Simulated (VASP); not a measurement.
# TeAs4 (P1) in VASP: single point with PBE

Aim: the single point of TeAs4 with PBE.

All numbers are computed with VASP 6.6.1; they aren't measurements. Logs are shortened: lines on timing, memory, paths and dates and some standing lists are left out, and cuts for length are marked.

## (1) Starting point

The typed cell holds 5 atoms: a = 5.680 Å, b = 5.731 Å, c = 3.518 Å, α = 88.25°, β = 91.03°, γ = 93.67°.

The cell was built by a generator and needn't be a form met in nature.

## (2) Single point, PBE

INCAR reads:

```
SYSTEM = TeAs4
PREC = Accurate
ENCUT = 520
EDIFF = 1E-6
ISMEAR = -1
SIGMA = 0.1
LREAL = .FALSE.
LASPH = .TRUE.
NELM = 60
ALGO = Normal
ISIF = 2
LWAVE = .FALSE.
LCHARG = .FALSE.
GGA = PE
NBANDS = 21
```

KPOINTS reads:

```
Automatic mesh
0
Gamma
  3 3 5
  0.5 0.5 0
```

POSCAR reads:

```
TeAs4
1.0
    3.8845970000      4.1434000000      0.0505480000
    3.9211490000     -4.1782090000     -0.0868940000
    0.0163190000     -0.0587670000     -3.5179510000
As Te
4 1
Direct
    0.1892430000      0.8133690000      0.5056700000
    0.8126070000      0.1866460000      0.4999740000
    0.2828620000      0.2810880000      0.9938290000
    0.7186270000      0.7163740000      0.9958720000
    0.0012560000      0.9936860000      0.0079200000
```

Potentials or basis: VASP PAW PBE potentials, release 64 (As, Te).

Launch:

```console
cat potpaw_PBE.64/As/POTCAR potpaw_PBE.64/Te/POTCAR > POTCAR
mpirun -np 1 vasp_std > vasp.out
```

OUTCAR:

```text
SYSTEM = TeAs4
   PREC = Accurate
   ENCUT = 520
   EDIFF = 1E-6
   ISMEAR = -1
   LREAL = .FALSE.
   LASPH = .TRUE.
   NELM = 60
   ISIF = 2
   GGA = PE

 ion  position               nearest neighbor table
   1  0.189  0.813  0.506-   5 2.29   5 2.38
   2  0.813  0.187  0.500-   5 2.35   5 2.39
   3  0.283  0.281  0.994-   5 2.22
   4  0.719  0.716  0.996-   5 2.19
   5  0.001  0.994  0.008-   4 2.19   3 2.22   1 2.29   2 2.35   1 2.38   2 2.39

  LATTYP: Found a triclinic cell.
 ALAT       =     5.7306535836
 B/A-ratio  =     1.3621322799
 C/A-ratio  =     0.6139752835
 COS(alpha) =     0.0093679847
 COS(beta)  =     0.0305119841
 COS(gamma) =     0.6875488099

  Lattice vectors:

 A1 = (  -3.9211490000,   4.1782090000,   0.0868940000)
 A2 = (  -7.8057460000,   0.0348090000,   0.0363460000)
 A3 = (  -0.0163190000,   0.0587670000,   3.5179510000)

Analysis of symmetry for initial positions (statically):
=====================================================================
 Subroutine PRICEL returns:
 Original cell was already a primitive cell.

 Routine SETGRP: Setting up the symmetry group for a
 triclinic supercell.

 Subroutine GETGRP returns: Found  1 space group operations
 (whereof  1 operations were pure point group operations)
 out of a pool of  2 trial point group operations.

The static configuration has the point symmetry C_1 .

Analysis of symmetry for dynamics (positions and initial velocities):
=====================================================================
 Subroutine PRICEL returns:
 Original cell was already a primitive cell.

 Routine SETGRP: Setting up the symmetry group for a
 triclinic supercell.

 Subroutine GETGRP returns: Found  1 space group operations
 (whereof  1 operations were pure point group operations)
 out of a pool of  2 trial point group operations.

The dynamic configuration has the point symmetry C_1 .

 Subroutine INISYM returns: Found  1 space group operations
 (whereof  1 operations are pure point group operations),
 and found     1 'primitive' translations

----------------------------------------------------------------------------------------

                                     Primitive cell

  volume of cell :     114.2205
[... 89 lines left out ...]
   LSORBIT =      F    spin-orbit coupling
   LASPH  =      T    aspherical Exc in radial PAW
   ENCUT  =  520.0 eV  38.22 Ry    6.18 a.u.  10.56 10.66  6.54*2*pi/ulx,y,z
   NELM   =     60;   NELMIN=  2; NELMDL= -5     # of ELM steps
   EDIFF  = 0.1E-05   stopping-criterion for ELM
   LREAL  =      F    real-space projection
   EDIFFG = 0.1E-04   stopping-criterion for IOM
   NSW    =      0    number of steps for IOM
   IBRION =     -1    ionic relax: 0-MD 1-quasi-New 2-CG
   NFREE  =      0    steps in history (QN), initial steepest desc. (CG)
   ISIF   =      2    stress and relaxation
   ISYM   =      2    0-nonsym 1-usesym 2-fastsym
   POTIM  = 0.5000    time-step for ionic-motion
   TEBEG  =    0.0;   TEEND  =   0.0 temperature during run
   PSTRESS=    0.0 pullay stress
   NELECT =      26.0000    total number of electrons
   NUPDOWN=      -1.0000    fix difference up-down
   EMIN   =  10.00;   EMAX   =-10.00  energy-range for DOS
   EFERMI =   0.00;   METHOD = LEGACY
   ISMEAR =    -1;   SIGMA  =   0.10  broadening in eV -4-tet -1-fermi 0-gaus
   EFERMI_NEDOS =   21; number of points for ismear=-14 and -15
   IALGO  =     38    algorithm
   IMIX   =      4    mixing-type and parameters
     AMIX     =   0.40;   BMIX     =  1.00
     AMIX_MAG =   1.60;   BMIX_MAG =  1.00
  volume/ion in A,a.u.               =      22.84       154.16
  Fermi-wavevector in a.u.,A,eV,Ry     =   0.999581  1.888934 13.594422  0.999162
  Thomas-Fermi vector in A             =   2.131880
   LORBIT       =      0    0 simple, 1 ext, 2 COOP (PROOUT), +10 PAW based schemes
   GGA     = PE    functional components
   LHFCALC =     F    Hartree Fock is set to
   AEXX    =    0.0000 exact exchange contribution
   IVDW    =     0    specifies the selected vdW correction
   LEPSILON=     F    determine dielectric tensor
   LRPA    =     F    only Hartree local field effects (RPA)
 non-spin polarized calculation
  energy-cutoff  :      520.00
  volume of cell :      114.22
 maximum number of plane-waves:      3099
   NGX = 21   NGY = 21   NGZ = 13

 number of electron      26.0000001 magnetization

 Free energy of the ion-electron system (eV)
  ---------------------------------------------------
  ext. energy  EPLUGINS =         0.00000000
  ---------------------------------------------------
  free energy    TOTEN  =       -10.56395802 eV

  energy without entropy =      -10.44341713  energy(sigma->0) =      -10.50368758

 E-fermi :   5.7198     XC(G=0):  -9.8102

 val. band max:        5.7092527226   @ k =   0.5000  -0.1667   0.4000
 cond. band min:       5.7254933474   @ k =   0.5000   0.1667   0.2000
 fundamental gap:      0.0162406249
 Fermi energy:         5.7198403614

 k-point     1 :       0.1667    0.1667    0.0000
  band No.  band energies     occupation
      1     -12.3384      2.00000
      2      -7.0849      2.00000
      3      -6.7273      2.00000
      4      -4.0832      2.00000
      5      -2.0703      2.00000
      6      -0.1163      2.00000
[... 541 lines left out ...]
     20      12.1784      0.00000
     21      13.1950      0.00000

------------------------ aborting loop because EDIFF is reached ----------------------------------------

  FORCE on cell =-STRESS in cart. coord.  units (eV):
  Direction    XX          YY          ZZ          XY          YZ          ZX
  --------------------------------------------------------------------------------------
  -------------------------------------------------------------------------------------
  Total       35.5010853     20.2017479     25.1148276     -0.2142205     -2.6082145     -0.4757631
  in kB      497.9756826    283.3710325    352.2870726     -3.0048823    -36.5855693     -6.6735553
  external PRESSURE =     377.8779292 kB  Pullay stress =       0.0000000 kB

 VOLUME and BASIS-vectors are now :
 -----------------------------------------------------------------------------
  energy-cutoff  :      520.00
  volume of cell :      114.22
      direct lattice vectors                 reciprocal lattice vectors
     3.884597000  4.143400000  0.050548000     0.128642646  0.120757582 -0.001420498
     3.921149000 -4.178209000 -0.086894000     0.127589242 -0.119651430  0.002590623
     0.016319000 -0.058767000 -3.517951000    -0.001303063  0.004690527 -0.284340775

 POSITION                                       TOTAL-FORCE (eV/Angst)
 -----------------------------------------------------------------------------------
      3.93273     -2.64403     -1.84003         0.132122      8.119792     -1.413163
      3.89668      2.55773     -1.73403         0.120210     -7.179604      0.649242
      2.21721     -0.06084     -3.50637         8.139151     -0.159253      0.191497
      5.61684     -0.07413     -3.52935        -9.313137     -0.075983      0.315088
      3.90140     -4.14709     -0.11414         0.921655     -0.704952      0.257335
 -----------------------------------------------------------------------------------
    total drift:                                0.000142     -0.000004      0.000014

  FREE ENERGIE OF THE ION-ELECTRON SYSTEM (eV)
  ---------------------------------------------------
  free  energy   TOTEN  =       -10.5639580189 eV

  energy  without entropy=      -10.4434171312  energy(sigma->0) =      -10.50368758
```

OSZICAR:

```text
N       E                     dE             d eps       ncg     rms          rms(c)
DAV:   1     0.112610616842E+03    0.11261E+03   -0.10180E+04   966   0.102E+03
DAV:   2    -0.382582595508E+01   -0.11644E+03   -0.11290E+03  1337   0.165E+02
DAV:   3    -0.107108331140E+02   -0.68850E+01   -0.67824E+01  1194   0.406E+01
DAV:   4    -0.107981130854E+02   -0.87280E-01   -0.87131E-01  1156   0.533E+00
DAV:   5    -0.107994789568E+02   -0.13659E-02   -0.13657E-02  1157   0.711E-01    0.188E+01
DAV:   6    -0.106329008577E+02    0.16658E+00   -0.13484E-01  1151   0.151E+00    0.115E+01
DAV:   7    -0.105682983422E+02    0.64603E-01   -0.14700E-01  1081   0.176E+00    0.860E-01
DAV:   8    -0.105650630487E+02    0.32353E-02   -0.29776E-02  1116   0.773E-01    0.543E-01
DAV:   9    -0.105641677634E+02    0.89529E-03   -0.27317E-03  1146   0.249E-01    0.334E-01
DAV:  10    -0.105639743459E+02    0.19342E-03   -0.96835E-04  1116   0.125E-01    0.586E-02
DAV:  11    -0.105639569405E+02    0.17405E-04   -0.11999E-04  1144   0.444E-02    0.171E-02
DAV:  12    -0.105639580639E+02   -0.11234E-05   -0.17292E-05  1171   0.184E-02    0.173E-02
DAV:  13    -0.105639580189E+02    0.44987E-07   -0.23048E-06   726   0.745E-03
   1 F= -.10563958E+02 E0= -.10503688E+02  d E =-.120541E+00
```

Run time: 25 s. Hardware: 1 thread of Intel Xeon 6975P-C (Granite Rapids), shared host; peak memory 0.24 GiB.

Results:

```yaml
Free_energy: -10.5640 eV
Pressure: 37.8 GPa
Largest_force: 9.319 eV/Å
Band_gap_on_the_k_mesh: none (metal or under the smearing width)
```

Forces on the atoms (eV/Å):
```
As   0.132  8.120 -1.413
As   0.120 -7.180  0.649
As   8.139 -0.159  0.191
As  -9.313 -0.076  0.315
Te   0.922 -0.705  0.257
```

Caveat: the k mesh is coarse (spacing up to 0.37 Å⁻¹), so the values aren't converged; the pressure on the cell as given is tens of GPa; forces of over 1 eV/Å show positions far from the minimum, so gaps and moduli don't describe the material at rest. The run has no spin-orbit coupling, so splittings on Te are missing.
